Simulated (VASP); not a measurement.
Computed with vdW-DF-cx, VASP's PBE PAW potentials (set 64) (plane waves; VASP).

VASP input:

File POSCAR:
```
CoGa
1
    2.8429254570     0.0000000000     0.0000000000
   -0.0000000000     2.8429254570     0.0000000000
   -0.0000000000    -0.0000000000     2.8429254570
Ga Co
1 1
Direct
  0.5000000000   0.5000000000   0.5000000000
  0.0000000000   0.0000000000   0.0000000000
```

**KPOINTS**
```
k-points along high-symmetry lines
15
Line-mode
Reciprocal
  0.000000   0.000000   0.000000 ! GAMMA
  0.000000   0.500000   0.000000 ! X

  0.000000   0.500000   0.000000 ! X
  0.500000   0.500000   0.000000 ! M

  0.500000   0.500000   0.000000 ! M
  0.000000   0.000000   0.000000 ! GAMMA

  0.000000   0.000000   0.000000 ! GAMMA
  0.500000   0.500000   0.500000 ! R

  0.500000   0.500000   0.500000 ! R
  0.000000   0.500000   0.000000 ! X

  0.500000   0.500000   0.500000 ! R
  0.500000   0.500000   0.000000 ! M
```

**INCAR**
```
# general
SYSTEM    =  CoGa
PREC      =  Accurate
ENCUT     =  520
LREAL     =  .False.
LASPH     =  .True.
ICHARG    =  11

# electronic loop
EDIFF     =  1E-7
NELM      =  100
ALGO      =  Normal
LMAXMIX   =  4

# smearing
ISMEAR    =  0
SIGMA     =  0.05

# functional
GGA       =  CX
LUSE_VDW  =  .True.
AGGAC     =  0.0

# output
LWAVE     =  .False.
LCHARG    =  .False.
LORBIT    =  11
```

POTCAR, in this order: Ga_d Co (PBE.64 set). Program: vasp_std. Read from the step before: CHGCAR.

Output of the run:

File OSZICAR:
```
       N       E                     dE             d eps       ncg     rms          rms(c)
DAV:   1     0.105202273292E+03    0.10520E+03   -0.10961E+04  2836   0.267E+03
DAV:   2     0.734037971529E+00   -0.10447E+03   -0.10149E+03  2777   0.357E+02
DAV:   3    -0.400292388487E+01   -0.47370E+01   -0.47052E+01  3281   0.809E+01
DAV:   4    -0.407408398446E+01   -0.71160E-01   -0.71141E-01  3689   0.896E+00
DAV:   5    -0.407572298759E+01   -0.16390E-02   -0.16390E-02  3426   0.117E+00
DAV:   6    -0.407582339915E+01   -0.10041E-03   -0.10041E-03  3992   0.210E-01
DAV:   7    -0.407582412265E+01   -0.72350E-06   -0.72465E-06  3454   0.196E-02
DAV:   8    -0.407582413686E+01   -0.14202E-07   -0.13248E-07  2852   0.238E-03
   1 F= -.40758241E+01 E0= -.40743749E+01  d E =-.289844E-02
```

OUTCAR:
```
 val. band max:       10.1807499821   @ k =   0.2500   0.5000   0.0000

 cond. band min:      10.2040597175   @ k =   0.2143   0.5000   0.0000



 k-point     1 :       0.0000    0.0000    0.0000
  band No.  band energies     occupation
      1      -5.1234      2.00000
      2      -5.1234      2.00000
      3      -4.7400      2.00000
      4      -4.7400      2.00000
      5      -4.7400      2.00000
      6      -2.2665      2.00000
      7       7.4482      2.00000
      8       7.4482      2.00000
      9       9.3574      2.00000
     10       9.3574      2.00000
     11       9.3574      2.00000
     12      15.4384      0.00000
     13      15.4384      0.00000
     14      15.4384      0.00000
     15      21.4768      0.00000

 k-point     2 :       0.0000    0.0357    0.0000
  band No.  band energies     occupation
      1      -5.1226      2.00000
      2      -5.1196      2.00000
      3      -4.7413      2.00000
      4      -4.7413      2.00000
      5      -4.7396      2.00000
      6      -2.2417      2.00000
      7       7.4446      2.00000
      8       7.4509      2.00000
      9       9.3395      2.00000
     10       9.3395      2.00000
     11       9.3574      2.00000
     12      15.2295      0.00000
     13      15.4835      0.00000
     14      15.4835      0.00000
     15      21.4808      0.00000

 k-point     3 :       0.0000    0.0714    0.0000
  band No.  band energies     occupation
      1      -5.1203      2.00000
      2      -5.1085      2.00000
      3      -4.7453      2.00000
      4      -4.7453      2.00000
      5      -4.7387      2.00000
      6      -2.1673      2.00000
      7       7.4315      2.00000
      8       7.4589      2.00000
      9       9.2878      2.00000
     10       9.2879      2.00000
     11       9.3575      2.00000
     12      14.6874      0.00000
     13      15.6169      0.00000
     14      15.6169      0.00000
     15      21.4925      0.00000

...
```

The density is held fixed in this step, so its total energy and stress have no physical meaning. The result is a metal: the "val. band max" and "cond. band min" lines give only the sampled levels next to the Fermi level, not the edges of a gap.

The compound is CoGa in the CsCl type structure. It was relaxed first. The run is not spin-polarised, so no magnetic state was tried.
